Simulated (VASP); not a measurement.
**The low-index faces of La**

Which face of La is cheapest, and which holds its electrons hardest?

Method: PBEsol; plane waves and PAW (La), in VASP 6.6.1.

Most raw output is cut from this account.

### 1. The structure

Symmetry: P6_3/mmc, No. 194, hexagonal system. The conventional cell has a = 3.750 Å, b = 3.750 Å, c = 6.071 Å, α = 90.00°, β = 90.00°, γ = 120.00°. La has 12 La at 3.73 to 3.75 Å nearest.

As a file:

```xyz
2
Lattice="3.7500 0.0000 0.0000 -1.8750 3.2476 0.0000 0.0000 0.0000 6.0713" Properties=species:S:1:pos:R:3 pbc="T T T"
La    0.0000    0.0000    0.0000
La    0.0000    2.1651    3.0356
```

### 2. The bulk reference, job relaxation, k-mesh 12×12×7

The bulk crystal is relaxed first, so that the slabs are cut at this functional's lattice.

INCAR

```
SYSTEM = La
PREC = Accurate
ENCUT = 420
EDIFF = 1E-06
NELM = 120
ISMEAR = 1
SIGMA = 0.15
LREAL = .FALSE.
ALGO = Normal
GGA = PS
NBANDS = 17
LASPH = .TRUE.
LORBIT = 11
LWAVE = .FALSE.
LCHARG = .FALSE.
KPAR = 4
IBRION = 2
NSW = 30
ISIF = 3
EDIFFG = -0.01
POTIM = 0.4
```

POSCAR

```
La
1.0
    3.7500000000      0.0000000000      0.0000000000
   -1.8750000000      3.2475952642      0.0000000000
    0.0000000000      0.0000000000      6.0712500000
La
2
Direct
    0.0000000000      0.0000000000      0.0000000000
    0.3333333333      0.6666666667      0.5000000000
```

KPOINTS

```
Automatic mesh
0
Gamma
12 12 7
0 0 0
```

The projector-augmented-wave data sets are La (PBE family, release 64).

Launch:

```console
$ mpirun -np 4 vasp_std
```

Run time: 1.9 min. Hardware: 4 MPI ranks of Intel Xeon Platinum 8559C (Emerald Rapids), shared host; peak memory 0.91 GiB; 7.4 min of CPU time.

The PAW data sets were made with PBE, which is usual practice but a small mismatch for other functionals. The run keeps the 24 symmetry operations of its start, so it cannot find a distortion of lower symmetry.

The steps of the relaxation:

| step | energy less that of the first step (eV) | largest force (eV/Å) | pressure (GPa) | volume (Å³) |
| --- | --- | --- | --- | --- |
| 1 | 0.0000 | 0.0000 | -1.65 | 73.94 |
| 2 | -0.0225 | 0.0000 | -0.56 | 70.72 |
| 3 | -0.0252 | 0.0000 | -0.04 | 69.27 |
| 4 | -0.0252 | 0.0000 | 0.00 | 69.17 |
| 5 | -0.0253 | 0.0000 | 0.00 | 69.16 |
| 6 | -0.0254 | 0.0000 | -0.01 | 69.12 |

| conventional cell, symmetrised | before | after | change |
| --- | --- | --- | --- |
| a (Å) | 3.750 | 3.661 | -2.4 % |
| b (Å) | 3.750 | 3.661 | -2.4 % |
| c (Å) | 6.071 | 5.955 | -1.9 % |
| volume (Å³/atom) | 36.97 | 34.56 | -6.5 % |

Final coordinates:

```xyz
2
Lattice="3.6611 0.0000 0.0000 -1.8306 3.1706 0.0000 0.0000 0.0000 5.9546" Properties=species:S:1:pos:R:3 pbc="T T T"
La    0.0000    0.0000    0.0000
La    0.0000    2.1138    2.9773
```

This step gave:

| Item | Value |
| --- | --- |
| electronic cycles | 50 |
| electrons | 22 |
| free energy (TOTEN) | -10.62 eV |
| energy at zero smearing | -10.62 eV |
| Fermi energy | 8.408 eV |
| metallic | yes |

The run ended after 6 ionic steps, 0.025 eV below its first step, once forces and stress met EDIFFG = -0.01.

Energy at zero smearing: -10.62464 eV.

### 3. The bulk reference, job self-consistent run, k-mesh 15×15×8

INCAR

```
SYSTEM = La
PREC = Normal
ENCUT = 320
EDIFF = 1E-06
NELM = 120
ISMEAR = 1
SIGMA = 0.15
LREAL = .FALSE.
ALGO = Fast
GGA = PS
NBANDS = 17
LASPH = .TRUE.
LORBIT = 11
LWAVE = .FALSE.
LCHARG = .FALSE.
KPAR = 4
```

POSCAR

```
La
1.0
    3.6611282867      0.0000000000      0.0000000000
   -1.8305641433      3.1706301028      0.0000000000
    0.0000000000      0.0000000000      5.9545621869
La
2
Direct
    0.0000000000      0.0000000000      0.0000000000
    0.3333333333      0.6666666667      0.5000000000
```

KPOINTS

```
Automatic mesh
0
Gamma
15 15 8
0 0 0
```

Launch:

```console
$ mpirun -np 4 vasp_std
```

It took 47 s on 4 MPI ranks; peak memory 0.75 GiB.

Numbers from this step:

| Property | Result |
| --- | --- |
| electronic cycles | 39 |
| Fermi energy | 8.407 eV |

Energy at zero smearing: -10.62080 eV.

The run ends at a pressure of -0.06 GPa.

### 4. Relaxing the slab, 8 atoms, face La(0001)

System of this step: La(0001). The cell holds 8 atoms: 8 La. Its edges and angles: a = 3.661 Å, b = 3.661 Å, c = 35.841 Å, α = 90.0°, β = 90.0°, γ = 60.0°. It derives from La. 8 layers of hcp La, cut at this functional's lattice. Vacuum lies along c.

All atoms relax at the fixed cell.

INCAR

```
SYSTEM = La
PREC = Normal
ENCUT = 320
EDIFF = 1E-05
NELM = 120
ISMEAR = 1
SIGMA = 0.15
LREAL = .FALSE.
ALGO = Fast
GGA = PS
NBANDS = 54
LASPH = .TRUE.
LORBIT = 11
LWAVE = .FALSE.
LCHARG = .FALSE.
KPAR = 4
IBRION = 2
NSW = 40
ISIF = 2
EDIFFG = -0.03
POTIM = 0.4
MAXMIX = 40
```

POSCAR

```
La
1.0
    3.6611282867      0.0000000000      0.0000000000
    1.8305641434      3.1706301028      0.0000000000
    0.0000000000      0.0000000000     35.8409676542
La
8
Direct
    0.6666666700      0.6666666700      0.2092577400
    0.0000000000      0.0000000000      0.2923269600
    0.6666666700      0.6666666700      0.3753961800
    0.0000000000      0.0000000000      0.4584653900
    0.6666666700      0.6666666700      0.5415346100
    0.0000000000      0.0000000000      0.6246038200
    0.6666666700      0.6666666700      0.7076730400
    0.0000000000      0.0000000000      0.7907422600
```

KPOINTS

```
Automatic mesh
0
Gamma
12 12 1
0 0 0
```

Launch:

```console
$ mpirun -np 4 vasp_std
```

Elapsed: 8.4 min, on 4 MPI ranks; peak memory 1.3 GiB; 33 min of CPU time.

The run keeps the 12 symmetry operations of its start, so it cannot find a distortion of lower symmetry.

Step by step:

| step | energy less that of the first step (eV) | largest force (eV/Å) |
| --- | --- | --- |
| 1 | 0.0000 | 0.2541 |
| 2 | -0.0083 | 0.2376 |
| 3 | -0.0253 | 0.1378 |
| 4 | -0.0305 | 0.1001 |
| 5 | -0.0336 | 0.0394 |
| 6 | -0.0337 | 0.0398 |
| 7 | -0.0337 | 0.0274 |

The atoms that moved most (Å):

| atom | dx | dy | dz | length |
| --- | --- | --- | --- | --- |
| La7 | 0.000 | 0.000 | 0.077 | 0.077 |
| La2 | 0.000 | 0.000 | -0.077 | 0.077 |
| La8 | 0.000 | 0.000 | -0.052 | 0.052 |
| La1 | 0.000 | 0.000 | 0.052 | 0.052 |
| La3 | 0.000 | 0.000 | 0.033 | 0.033 |
| La6 | 0.000 | 0.000 | -0.033 | 0.033 |
| La4 | 0.000 | 0.000 | -0.019 | 0.019 |
| La5 | 0.000 | 0.000 | 0.019 | 0.019 |

The relaxed structure:

```xyz
8
Lattice="3.6611 0.0000 0.0000 1.8306 3.1706 0.0000 0.0000 0.0000 35.8410" Properties=species:S:1:pos:R:3
La    3.6611    2.1138    7.5525
La    0.0000    0.0000   10.4008
La    3.6611    2.1138   13.4871
La    0.0000    0.0000   16.4125
La    3.6611    2.1138   19.4285
La    0.0000    0.0000   22.3539
La    3.6611    2.1138   25.4402
La    0.0000    0.0000   28.2885
```

This step gave:

| Item | Value |
| --- | --- |
| electronic cycles | 209 |
| electrons | 88 |
| free energy (TOTEN) | -41.29 eV |
| energy at zero smearing | -41.29 eV |
| Fermi energy | 4.553 eV |

The run ended after 7 ionic steps, 0.034 eV below its first step, once the forces on the free atoms met EDIFFG = -0.03.

### 5. Potential and states of the slab, 8 atoms, face La(0001)

A static run writes the electrostatic potential without exchange and correlation (LVHAR), which is flat in the vacuum and gives the level to count from. The dipole correction cancels the field that unlike faces would set up across the vacuum.

INCAR

```
SYSTEM = La
PREC = Normal
ENCUT = 320
EDIFF = 1E-06
NELM = 120
ISMEAR = 1
SIGMA = 0.15
LREAL = .FALSE.
ALGO = Fast
GGA = PS
NBANDS = 54
LASPH = .TRUE.
LORBIT = 11
LWAVE = .FALSE.
LCHARG = .TRUE.
KPAR = 4
IDIPOL = 3
LDIPOL = .TRUE.
DIPOL = 0.5 0.5 0.5
LVHAR = .TRUE.
LVACPOTAV = .TRUE.
NEDOS = 1500
```

POSCAR

```
La
1.0
    3.6611282867      0.0000000000      0.0000000000
    1.8305641434      3.1706301028      0.0000000000
    0.0000000000      0.0000000000     35.8409676542
La
8
Direct
    0.6666666700      0.6666666700      0.2107213679
    0.0000000000      0.0000000000      0.2901924213
    0.6666666700      0.6666666700      0.3763038370
    0.0000000000      0.0000000000      0.4579247563
    0.6666666700      0.6666666700      0.5420752437
    0.0000000000      0.0000000000      0.6236961630
    0.6666666700      0.6666666700      0.7098075787
    0.0000000000      0.0000000000      0.7892786321
```

KPOINTS is that of step 4.

Launch:

```console
$ mpirun -np 4 vasp_std
```

It took 4.2 min on 4 MPI ranks; peak memory 1.2 GiB; 17 min of CPU time.

Numbers from this step:

```yaml
electronic_cycles: 107
fermi_energy: 4.552 eV
dipole_moment: 0, 0, 1.60e-5 e·Å
vacuum_levels: 7.847, 7.847 eV
work_functions_of_the_upper_and_lower_face: 3.295, 3.295 eV
```

The planar average of the electrostatic potential oscillates, so the rows of the table below give means over windows of 3.02 Å about each position, cut where the curve ends. Its maxima inside the range that stand out by 2 % of the span (Å: eV): 9.0: 0.0867, 12.0: 0.789, 14.9: 0.326, 17.9: 0.600, 20.9: 0.326, 23.9: 0.789, 26.9: 0.0869. Its minima: 7.5: -20.8, 10.4: -20.6, 13.4: -20.6, 16.5: -20.6, 19.4: -20.6, 22.4: -20.6, 25.4: -20.6, 28.3: -20.8.

Zero at the Fermi level. Table of planar average of the electrostatic potential by height; means over each step:

| height (Å) | planar average of the electrostatic potential (eV) |
| --- | --- |
| 1.51 | 3.30 |
| 4.53 | 2.90 |
| 7.55 | -8.46 |
| 10.57 | -8.19 |
| 13.59 | -8.28 |
| 16.61 | -8.25 |
| 19.63 | -8.29 |
| 22.65 | -8.22 |
| 25.67 | -8.31 |
| 28.69 | -8.20 |
| 31.71 | 3.12 |
| 34.73 | 3.30 |

Density of states in the PAW spheres, an atom over height of the layer and energy from the Fermi level.

Ten even steps from '_' (0.00 states/eV) to '@' (0.98 states/eV), each cell a mean:
```
@@############@@
@@%%@@@@@@@@%%@@
####**####**####
****++++++++****
**############**
--++++++++++++--
____........____
________________
________________
________________
________________
________________
________________
________________
________________
________________
________________
________________
________________
________________
________________
________________
```
Columns: height of the layer (Å) from 7.6 to 28.3 (not evenly spaced); rows upwards: energy from the Fermi level (eV) from -7.9 to 0.5.

Valence density in the ca plane at fractional y = 0.000, with atoms of La within 0.2 Å of it. It is the smooth field of the valence electrons, not physical close to the nuclei.

Ten even steps from '0' (0.0 e/Å³) to '9' (1.6 e/Å³), each cell a mean:
```
72000000001389688310000000027968941000000000
41000000000159995200000000014899620000000000
10000111000124442100011110001344210000000000
00001222100001110000112211000111000000000000
00001333100000000000123321000000000000000000
00001232100000000000123321000000000000000000
10001121100012221000012210001222100000000000
31000011000136763100001100013677410000000000
62000000001279997200000000026999830000000000
83100000001398279410000000128936941000000000
```
Columns run along c (16.0 Å, from fractional 0.48 to 0.93 of the cell), rows up along a (3.7 Å). Atoms in or near the plane, at fractional coordinates: La at (0.62, 0.00), La at (0.79, 0.00).

The map of layer states is cut here 0.5 eV above the Fermi level, so it leaves out the states above that.

The vacuum level lies 3.30 eV above the Fermi level at the upper face; both faces agree, as the slab has next to no dipole.

The program found no field-free point at its default tolerance, but its printed level agrees with the flat part of the planar average.

On this mesh the fine structure of the density of states is sampling noise, and high empty states may be cut by the number of bands.

### 6. Surface relaxation, 12 atoms, face La(10-10)

System of this step: La(10-10). The cell holds 12 atoms: 12 La. Cell: a = 3.661 Å, b = 5.955 Å, c = 31.910 Å, α = 90.0°, β = 90.0°, γ = 90.0°. It derives from La. 12 layers of hcp La, cut at this functional's lattice. Vacuum lies along c.

INCAR

```
SYSTEM = La
PREC = Normal
ENCUT = 320
EDIFF = 1E-05
NELM = 120
ISMEAR = 1
SIGMA = 0.15
LREAL = .FALSE.
ALGO = Fast
GGA = PS
NBANDS = 81
LASPH = .TRUE.
LORBIT = 11
LWAVE = .FALSE.
LCHARG = .FALSE.
KPAR = 4
IBRION = 2
NSW = 40
ISIF = 2
EDIFFG = -0.03
POTIM = 0.4
MAXMIX = 40
```

POSCAR

```
La
1.0
    3.6611282867      0.0000000000      0.0000000000
    0.0000000000      5.9545621869      0.0000000000
    0.0000000000      0.0000000000     31.9100272149
La
12
Direct
    0.0000000000      0.0000000000      0.2350358400
    0.5000000000      0.0000000000      0.3343974000
    0.5000000000      0.5000000000      0.2681563600
    0.0000000000      0.0000000000      0.4337589600
    0.0000000000      0.5000000000      0.3675179200
    0.5000000000      0.0000000000      0.5331205200
    0.5000000000      0.5000000000      0.4668794800
    0.0000000000      0.0000000000      0.6324820800
    0.0000000000      0.5000000000      0.5662410400
    0.5000000000      0.0000000000      0.7318436400
    0.5000000000      0.5000000000      0.6656026000
    0.0000000000      0.5000000000      0.7649641600
```

KPOINTS

```
Automatic mesh
0
Gamma
8 5 1
0 0 0
```

Launch:

```console
$ mpirun -np 4 vasp_std
```

Run time: 21 min. Hardware: 4 MPI ranks; peak memory 1.9 GiB; 83 min of CPU time.

The run keeps the 8 symmetry operations of its start, so it cannot find a distortion of lower symmetry.

The steps of the relaxation:

| step | energy less that of the first step (eV) | largest force (eV/Å) |
| --- | --- | --- |
| 1 | 0.0000 | 0.1359 |
| 2 | -0.0042 | 0.1441 |
| 3 | -0.0141 | 0.0800 |
| 4 | -0.0210 | 0.0406 |
| 5 | -0.0211 | 0.0380 |
| 6 | -0.0211 | 0.0342 |
| 7 | -0.0211 | 0.0399 |
| 8 | -0.0216 | 0.0264 |

The atoms that moved most (Å):

| atom | dx | dy | dz | length |
| --- | --- | --- | --- | --- |
| La1 | 0.000 | 0.000 | 0.047 | 0.047 |
| La12 | 0.000 | 0.000 | -0.047 | 0.047 |
| La2 | 0.000 | 0.000 | -0.046 | 0.046 |
| La11 | 0.000 | 0.000 | 0.046 | 0.046 |
| La8 | 0.000 | 0.000 | 0.038 | 0.038 |
| La5 | 0.000 | 0.000 | -0.038 | 0.038 |
| La10 | 0.000 | 0.000 | -0.034 | 0.034 |
| La3 | 0.000 | 0.000 | 0.034 | 0.034 |

Final coordinates:

```xyz
12
Lattice="3.6611 0.0000 0.0000 0.0000 5.9546 0.0000 0.0000 0.0000 31.9100" Properties=species:S:1:pos:R:3
La    0.0000    0.0000    7.5469
La    1.8306    0.0000   10.6249
La    1.8306    2.9773    8.5909
La    0.0000    0.0000   13.8501
La    0.0000    2.9773   11.6894
La    1.8306    0.0000   17.0207
La    1.8306    2.9773   14.8893
La    0.0000    0.0000   20.2206
La    0.0000    2.9773   18.0599
La    1.8306    0.0000   23.3191
La    1.8306    2.9773   21.2852
La    0.0000    2.9773   24.3631
```

This step gave:

```yaml
electronic_cycles: 172
electrons: 132
free_energy_toten: -61.2892 eV
energy_at_zero_smearing: -61.2821 eV
fermi_energy: 3.851 eV
```

The run ended after 8 ionic steps, 0.022 eV below its first step, once the forces on the free atoms met EDIFFG = -0.03.

### 7. Potential and states of the slab, 12 atoms, face La(10-10)

INCAR

```
SYSTEM = La
PREC = Normal
ENCUT = 320
EDIFF = 1E-06
NELM = 120
ISMEAR = 1
SIGMA = 0.15
LREAL = .FALSE.
ALGO = Fast
GGA = PS
NBANDS = 81
LASPH = .TRUE.
LORBIT = 11
LWAVE = .FALSE.
LCHARG = .TRUE.
KPAR = 4
IDIPOL = 3
LDIPOL = .TRUE.
DIPOL = 0.5 0.5 0.5
LVHAR = .TRUE.
LVACPOTAV = .TRUE.
NEDOS = 1500
```

POSCAR

```
La
1.0
    3.6611282867      0.0000000000      0.0000000000
    0.0000000000      5.9545621869      0.0000000000
    0.0000000000      0.0000000000     31.9100272149
La
12
Direct
    0.0000000000      0.0000000000      0.2365059306
    0.5000000000      0.0000000000      0.3329627525
    0.5000000000      0.5000000000      0.2692237121
    0.0000000000      0.0000000000      0.4340370641
    0.0000000000      0.5000000000      0.3663233797
    0.5000000000      0.0000000000      0.5333961386
    0.5000000000      0.5000000000      0.4666038614
    0.0000000000      0.0000000000      0.6336766203
    0.0000000000      0.5000000000      0.5659629359
    0.5000000000      0.0000000000      0.7307762879
    0.5000000000      0.5000000000      0.6670372475
    0.0000000000      0.5000000000      0.7634940694
```

KPOINTS is that of step 6.

Launch:

```console
$ mpirun -np 4 vasp_std
```

It took 13 min on 4 MPI ranks; peak memory 1.8 GiB.

This step gave:

- electronic cycles: 114
- Fermi energy: 3.852 eV
- dipole moment: 0, 0, 0 e·Å
- vacuum levels: 6.939, 6.939 eV
- work functions of the upper and lower face: 3.087, 3.087 eV

The planar average of the electrostatic potential oscillates, so the rows of the table below give means over windows of 3.19 Å about each position, cut where the curve ends. Its maxima inside the range that stand out by 2 % of the span (Å: eV): 9.6: -2.09, 12.8: -1.44, 16.0: -1.57, 19.1: -1.44, 22.3: -2.09. Its minima: 8.0: -13.4, 11.2: -12.9, 14.4: -13.3, 17.6: -13.3, 20.7: -12.9, 23.9: -13.4.

Zero at the Fermi level. The planar average of the electrostatic potential by height; means over each step:

height (Å), planar average of the electrostatic potential (eV) and a bar from the least value:
```
     1.59        3.1 ##############################
     4.79        2.7 #############################
     7.98       -8.3 
    11.17       -8.4 
    14.36       -8.4 
    17.55       -8.4 
    20.73       -8.4 
    23.93       -8.3 
    27.12        2.7 #############################
    30.31        3.1 ##############################
```

Density of states in the PAW spheres, an atom over height of the layer and energy from the Fermi level.

Ten even steps from '0' (0.00 states/eV) to '9' (1.09 states/eV), each cell a mean:
```
965555555569
988899998889
777667766777
554444444455
667766667766
335555555533
000111111000
000000000000
000000000000
000000000000
000000000000
000000000000
000000000000
000000000000
000000000000
000000000000
000000000000
000000000000
000000000000
000000000000
000000000000
000000000000
```
Columns: height of the layer (Å) from 7.5 to 24.4 (not evenly spaced); rows upwards: energy from the Fermi level (eV) from -7.9 to 0.5.

Valence density in the ca plane at fractional y = 0.000, with atoms of La within 0.2 Å of it. It is the smooth field of the valence electrons, not physical close to the nuclei.

Values in e/Å³, 6 rows by 16 columns, each cell a mean:
```
1.4 0.9 0.1 0.2 0.2 0.2 1.3 1.3 0.2 0.2 0.2 0.1 0.0 0.0 0.0 0.0
0.8 0.3 0.2 1.1 0.7 0.1 0.6 0.6 0.1 0.8 1.0 0.1 0.0 0.0 0.0 0.0
0.1 0.1 0.4 1.2 1.2 0.1 0.1 0.1 0.2 1.2 1.2 0.2 0.0 0.0 0.0 0.0
0.2 0.1 0.4 1.4 1.1 0.1 0.2 0.2 0.2 1.2 1.3 0.2 0.0 0.0 0.0 0.0
1.1 0.5 0.2 0.7 0.4 0.1 0.9 0.9 0.1 0.5 0.6 0.1 0.0 0.0 0.0 0.0
1.1 1.0 0.1 0.1 0.1 0.2 1.2 1.2 0.2 0.1 0.1 0.1 0.0 0.0 0.0 0.0
```
Columns run along c (16.0 Å, from fractional 0.42 to 0.92 of the cell), rows up along a (3.7 Å). Atoms in or near the plane, at fractional coordinates: La at (0.43, 0.00), La at (0.53, 0.50), La at (0.63, 0.00), La at (0.73, 0.50).

The map of layer states is cut here 0.5 eV above the Fermi level, so it leaves out the states above that.

The vacuum level lies 3.09 eV above the Fermi level at the upper face; both faces agree, as the slab has next to no dipole.

The program found no field-free point at its default tolerance, but its printed level agrees with the flat part of the planar average.

On this mesh the fine structure of the density of states is sampling noise, and high empty states may be cut by the number of bands.

### 8. The faces side by side

This step: surfaces of a metal, PBEsol; plane waves and PAW (VASP 6.6.1).

This step runs nothing: it gathers the runs above.

Symmetric slabs, all atoms free. All faces:

| face | layers | area a surface atom (Å²) | work function (eV) | surface energy as cut (J/m²) | surface energy relaxed (J/m²) | change of the top spacing (%) |
| --- | --- | --- | --- | --- | --- | --- |
| La(0001) | 8 | 11.61 | 3.295 | 0.8495 | 0.8263 | -4.33 |
| La(10-10) | 12 | 21.8 | 3.087 | 0.9055 | 0.8976 | -1.22 |

Each surface energy is the slab's energy less its number of atoms times the bulk energy of -5.3104 eV, over twice the cell's area.

### 9. What came out

```
La(0001)  : 0.83 J/m², 3.30 eV
La(10-10) : 0.90 J/m², 3.09 eV
```

In words: The cheapest face is La(0001) at 0.83 J/m², against 0.90 for La(10-10). The work functions are 3.30 eV for La(0001) and 3.09 eV for La(10-10). The densest face has the highest work function, as the smoothing of the electron density over an open face lowers the surface dipole. The densest face is also the cheapest, since it cuts the fewest bonds an area. The top spacing changes by -4.3 % on La(0001) and -1.2 % on La(10-10). Of the two ends of the prism face, the one with the short outer spacing was run. One thickness was run for each face, and bulk and slab meshes don't match, which leaves some hundredths of a J/m². The cells are 1 × 1 and can't reconstruct. Spin-orbit coupling is left out, which matters for a heavy metal.

[Lines on the potential files, build, host, timing and source positions are cut from VASP's logs without a mark.]

[Logs are printed without paths, hosts, clocks, repeated set-up lines and the standing remarks that a program may print on its own settings, such as how far it seeks lower states.]

[Hosts, paths, dates, database ids (printed as entryN), source tags and the programs' standing remarks are cut or masked in the printed files.]

[Runs that stopped without an error message from VASP are left out.]

[In band tables of VASP the shares of atoms and orbitals are scaled to a sum of 1 inside the atoms' spheres.]
